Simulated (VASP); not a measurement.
Computed with modified Becke-Johnson potential (mBJ) with spin-orbit coupling, VASP's PBE PAW potentials (set 64) (plane waves; VASP).

VASP ran on this input.

KPOINTS:
```
Automatic mesh
0
Gamma
6 6 4
0 0 0
```

File POSCAR:
```
SnS2
1
    3.7009342965     0.0000000000     0.0000000000
   -1.8504671482     3.2051033213     0.0000000000
    0.0000000000     0.0000000000     6.6706993901
Sn S
1 2
Direct
  0.0000000000   0.0000000000   0.0000000000
  0.3333330000   0.6666670000   0.2216044030
  0.6666670000   0.3333330000   0.7783955970
```

**INCAR**
```
# general
SYSTEM      =  SnS2
PREC        =  Accurate
ENCUT       =  400   # plane-wave cut-off (eV)
LREAL       =  .FALSE.
LASPH       =  .TRUE.

# electronic loop
EDIFF       =  1E-6
NELM        =  200
ALGO        =  Normal   # blocked Davidson
LMAXMIX     =  4
LMIXTAU     =  .TRUE.

# smearing
ISMEAR      =  0
SIGMA       =  0.05

# functional
METAGGA     =  MBJ
GGA_COMPAT  =  .FALSE.

# spin
MAGMOM      =  0 0 0 0 0 0 0 0 0
LSORBIT     =  .TRUE.

# ions
ISIF        =  0

# output
LWAVE       =  .FALSE.
LCHARG      =  .FALSE.
```

File KPOINTS_OPT:
```
k-points along high-symmetry lines
7
Line-mode
Reciprocal
  0.000000   0.000000   0.000000 ! GAMMA
  0.500000   0.000000   0.000000 ! M

  0.500000   0.000000   0.000000 ! M
  0.333333   0.333333   0.000000 ! K

  0.333333   0.333333   0.000000 ! K
  0.000000   0.000000   0.000000 ! GAMMA

  0.000000   0.000000   0.000000 ! GAMMA
  0.000000   0.000000   0.500000 ! A

  0.000000   0.000000   0.500000 ! A
  0.500000   0.000000   0.500000 ! L

  0.500000   0.000000   0.500000 ! L
  0.333333   0.333333   0.500000 ! H

  0.333333   0.333333   0.500000 ! H
  0.000000   0.000000   0.500000 ! A

  0.500000   0.000000   0.500000 ! L
  0.500000   0.000000   0.000000 ! M

  0.333333   0.333333   0.500000 ! H
  0.333333   0.333333   0.000000 ! K
```

POTCAR, in this order: Sn_d S (PBE.64 set). Program: vasp_ncl. Read from the step before: WAVECAR.

What VASP printed:

### OUTCAR
```
 ion  position               nearest neighbor table
   1  0.000  0.000  0.000-   2 2.60   3 2.60   3 2.60   2 2.60   3 2.60   2 2.60
   2  0.333  0.667  0.222-   1 2.60   1 2.60   1 2.60
   3  0.667  0.333  0.778-   1 2.60   1 2.60   1 2.60
  LATTYP: Found a hexagonal cell.
 ALAT       =     3.7009342965
 C/A-ratio  =     1.8024365892
 Subroutine PRICEL returns:
 Original cell was already a primitive cell.
 Subroutine GETGRP returns: Found 12 space group operations
The static configuration has the point symmetry D_3d.
The dynamic configuration has the point symmetry D_3d.
The overall configuration has the point symmetry D_3d.
 Subroutine INISYM returns: Found 12 space group operations
 Subroutine IBZKPT returns following result:
 Found     24 irreducible k-points:

 Following reciprocal coordinates:
            Coordinates               Weight
  0.000000  0.000000  0.000000      1.000000
  0.166667  0.000000  0.000000      6.000000
  0.333333  0.000000  0.000000      6.000000
  0.500000  0.000000  0.000000      3.000000
  0.166667  0.166667  0.000000      6.000000
  0.333333  0.166667  0.000000     12.000000
...
```

**OSZICAR**
```
       N       E                     dE             d eps       ncg     rms          rms(c)
DAV:   1     0.356596848706E+03    0.35660E+03   -0.17438E+00  2172   0.140E+01    0.575E+00
DAV:   2     0.355988045357E+03   -0.60880E+00   -0.42516E+00  1642   0.191E+01    0.196E+01
DAV:   3     0.355373408829E+03   -0.61464E+00   -0.41187E-01  1932   0.390E+00    0.238E+01
DAV:   4     0.355340430297E+03   -0.32979E-01   -0.38040E-02  1942   0.111E+00    0.246E+01
DAV:   5     0.356703558731E+03    0.13631E+01   -0.28472E-01  1812   0.358E+00    0.139E+01
DAV:   6     0.357763383993E+03    0.10598E+01   -0.15410E-01  1720   0.284E+00    0.665E+00
DAV:   7     0.357726066299E+03   -0.37318E-01   -0.23376E-02  1984   0.162E+00    0.865E+00
DAV:   8     0.357697535577E+03   -0.28531E-01   -0.15950E-02  1796   0.646E-01    0.996E+00
DAV:   9     0.357913591612E+03    0.21606E+00   -0.72887E-03  1890   0.615E-01    0.676E+00
DAV:  10     0.358593901295E+03    0.68031E+00   -0.37934E-02  1832   0.147E+00    0.414E+00
DAV:  11     0.358743341124E+03    0.14944E+00   -0.21281E-02  1784   0.135E+00    0.390E+00
DAV:  12     0.358979318085E+03    0.23598E+00   -0.81716E-03  1716   0.765E-01    0.684E+00
DAV:  13     0.359155538135E+03    0.17622E+00   -0.12566E-02  1708   0.101E+00    0.752E+00
DAV:  14     0.359244967645E+03    0.89430E-01   -0.21129E-02  1910   0.138E+00    0.789E+00
DAV:  15     0.358932468040E+03   -0.31250E+00   -0.80527E-03  1680   0.938E-01    0.214E+00
DAV:  16     0.358818153992E+03   -0.11431E+00   -0.64454E-03  1702   0.730E-01    0.146E+00
DAV:  17     0.358749652659E+03   -0.68501E-01   -0.18800E-03  1700   0.353E-01    0.804E-01
DAV:  18     0.358699929142E+03   -0.49724E-01   -0.61521E-04  2028   0.209E-01    0.340E-01
DAV:  19     0.358664752906E+03   -0.35176E-01   -0.25505E-04  1876   0.128E-01    0.109E-01
DAV:  20     0.358656236057E+03   -0.85168E-02   -0.71050E-05  1732   0.753E-02    0.105E-01
DAV:  21     0.358657307455E+03    0.10714E-02   -0.42324E-05  1476   0.549E-02    0.729E-02
DAV:  22     0.358657191549E+03   -0.11591E-03   -0.37302E-05  1558   0.393E-02    0.969E-02
DAV:  23     0.358659599726E+03    0.24082E-02   -0.10541E-05  1602   0.271E-02    0.550E-02
DAV:  24     0.358659383715E+03   -0.21601E-03   -0.65883E-06  1564   0.239E-02    0.518E-02
DAV:  25     0.358658560815E+03   -0.82290E-03   -0.43806E-06  1694   0.132E-02    0.624E-02
DAV:  26     0.358659359036E+03    0.79822E-03   -0.11104E-06  1406   0.843E-03    0.503E-02
DAV:  27     0.358661068218E+03    0.17092E-02   -0.87062E-07  1232   0.756E-03    0.167E-02
DAV:  28     0.358661844257E+03    0.77604E-03   -0.31809E-07   896   0.499E-03    0.585E-03
DAV:  29     0.358662240953E+03    0.39670E-03   -0.78359E-08   836   0.265E-03    0.164E-03
DAV:  30     0.358662359532E+03    0.11858E-03   -0.50397E-08   834   0.195E-03    0.151E-03
DAV:  31     0.358662643866E+03    0.28433E-03   -0.29503E-08   834   0.162E-03    0.308E-03
DAV:  32     0.358662523231E+03   -0.12063E-03   -0.15319E-08   828   0.112E-03    0.642E-04
DAV:  33     0.358662507635E+03   -0.15597E-04   -0.40136E-09   828   0.566E-04    0.112E-04
DAV:  34     0.358662512601E+03    0.49663E-05   -0.13541E-09   828   0.295E-04    0.164E-04
DAV:  35     0.358662530571E+03    0.17970E-04   -0.75766E-10   828   0.221E-04    0.396E-04
DAV:  36     0.358662513582E+03   -0.16989E-04   -0.47689E-10   828   0.180E-04    0.198E-04
DAV:  37     0.358662478708E+03   -0.34874E-04   -0.36174E-10   828   0.157E-04    0.154E-04
DAV:  38     0.358662489016E+03    0.10308E-04   -0.23176E-10   828   0.180E-04    0.222E-04
DAV:  39     0.358662482754E+03   -0.62618E-05   -0.86048E-11   828   0.832E-05    0.148E-04
DAV:  40     0.358662484897E+03    0.21429E-05   -0.46266E-11   828   0.789E-05    0.188E-04
DAV:  41     0.358662474639E+03   -0.10258E-04   -0.31648E-11   826   0.492E-05    0.653E-05
DAV:  42     0.358662469004E+03   -0.56354E-05   -0.33993E-11   822   0.570E-05    0.299E-05
DAV:  43     0.358662466780E+03   -0.22237E-05   -0.15451E-11   822   0.382E-05    0.177E-05
DAV:  44     0.358662464864E+03   -0.19163E-05   -0.49197E-12   822   0.255E-05    0.335E-06
DAV:  45     0.358662464309E+03   -0.55518E-06   -0.54090E-12   822   0.179E-05
   1 F= 0.35866246E+03 E0= 0.35866246E+03  d E =-.354007E-17  mag=     0.0000     0.0000    -0.0000
       N       E                     dE             ncg
       N       E                     dE             ncg
       N       E                     dE             ncg
```

**OUTCAR**
```
------------------------ aborting loop because EDIFF is reached ----------------------------------------
  volume of cell :       79.13
      direct lattice vectors                 reciprocal lattice vectors
     3.700934296  0.000000000  0.000000000     0.270202041  0.156001211  0.000000000
    -1.850467148  3.205103321  0.000000000     0.000000000  0.312002422  0.000000000
     0.000000000  0.000000000  6.670699390     0.000000000  0.000000000  0.149909319
  FREE ENERGIE OF THE ION-ELECTRON SYSTEM (eV)
  ---------------------------------------------------
  free  energy   TOTEN  =       358.6624643087 eV

  energy  without entropy=      358.6624643087  energy(sigma->0) =      358.66246431

     CMBJ =    1.0000

     CMBJA=   -0.0120

     CMBJB=    1.0230

     CMBJE=    0.5000

    CMBJ =    1.2848

 Ion:    1  E_soc:     -0.0757284

 Ion:    2  E_soc:     -0.0022306

 Ion:    3  E_soc:     -0.0022306
```
(Selected blocks of OUTCAR.)

OUTCAR:
```
 val. band max:        2.8502464227   @ k =   0.1667   0.0000   0.0000

 cond. band min:       5.2514453790   @ k =   0.5000   0.0000   0.5000


 Fermi energy:         3.1421104673

 k-point     1 :       0.0000    0.0000    0.0000
  band No.  band energies     occupation
      1     -18.8331      1.00000
      2     -18.8331      1.00000
      3     -18.8059      1.00000
      4     -18.8059      1.00000
      5     -17.8108      1.00000
      6     -17.8108      1.00000
      7     -17.7763      1.00000
      8     -17.7763      1.00000
      9     -17.6957      1.00000
     10     -17.6957      1.00000
     11     -10.2651      1.00000
     12     -10.2651      1.00000
     13      -8.6572      1.00000
     14      -8.6572      1.00000
     15      -1.5608      1.00000
     16      -1.5608      1.00000
     17       2.2802      1.00000
     18       2.2802      1.00000
     19       2.4170      1.00000
     20       2.4170      1.00000
     21       2.6032      1.00000
     22       2.6032      1.00000
     23       2.7169      1.00000
     24       2.7169      1.00000
     25       2.7578      1.00000
     26       2.7578      1.00000
     27       5.8221      0.00000
     28       5.8221      0.00000
     29       7.6625      0.00000
     30       7.6625      0.00000
     31       9.0175      0.00000
     32       9.0175      0.00000
     33       9.3737      0.00000
     34       9.3737      0.00000

 k-point     2 :       0.1667    0.0000    0.0000
  band No.  band energies     occupation
      1     -18.8320      1.00000
      2     -18.8320      1.00000
      3     -18.8081      1.00000
      4     -18.8081      1.00000
      5     -17.8088      1.00000
      6     -17.8088      1.00000
      7     -17.7814      1.00000
      8     -17.7814      1.00000
      9     -17.6909      1.00000
     10     -17.6909      1.00000
     11      -9.9924      1.00000
     12      -9.9924      1.00000
     13      -8.4733      1.00000
     14      -8.4733      1.00000
...
```

mBJ is a potential without an energy functional, so only the levels count. Without a dispersion term in the relaxation, distances and binding between the weakly bound layers, chains or molecules are unreliable, and so is what depends on them.

The structure comes from a computed database's SnS2 entry (P-3m1); how it stands against other phases isn't given here. It was relaxed first, which changed the volume by +9 %. The cell's shape comes from a PBE relaxation.
